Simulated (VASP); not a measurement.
Level of theory: PBE GGA, VASP's PBE PAW potentials (set 64) (plane waves; VASP 6.6.1).

VASP input:

### INCAR
```
! general
SYSTEM  = Cs2O2
PREC    = Accurate
ENCUT   = 500
LREAL   = .FALSE.
LASPH   = .TRUE.

! electronic loop
EDIFF   = 1E-6
NELM    = 100
ALGO    = Normal
LMAXMIX = 4

! smearing
ISMEAR  = 0
SIGMA   = 0.05

! functional
GGA     = PE

! output
LWAVE   = .TRUE.
LCHARG  = .FALSE.
```

KPOINTS:
```
Automatic mesh
0
Gamma
4 4 4
0 0 0
```

### POSCAR
```
Cs2O2
1
   -2.1970455086     3.2867971649     3.8117465423
    2.1970455086    -3.2867971649     3.8117465423
    2.1970455086     3.2867971649    -3.8117465423
Cs O
2 2
Direct
  0.2556175439   0.2556175439   0.0000000000
  0.7443824561   0.7443824561   0.0000000000
  0.6154515971   0.0000000000   0.6154515971
  0.3845484029   0.0000000000   0.3845484029
```

POTCAR, in this order: Cs_sv O (PBE.64 set). Program: vasp_std.

Q: What will the output report for the number of irreducible k-points (NKPTS), largest plane-wave count, number of space-group operations, FFT grid (NGX, NGY, NGZ)?

A: 
- number of irreducible k-points (NKPTS): 18
- largest plane-wave count: 2820
- number of space-group operations: 8
- FFT grid (NGX, NGY, NGZ): 40 × 40 × 40

The structure comes from a computed database's Cs2O2 entry (Immm); how it stands against other phases isn't given here. It was relaxed first.
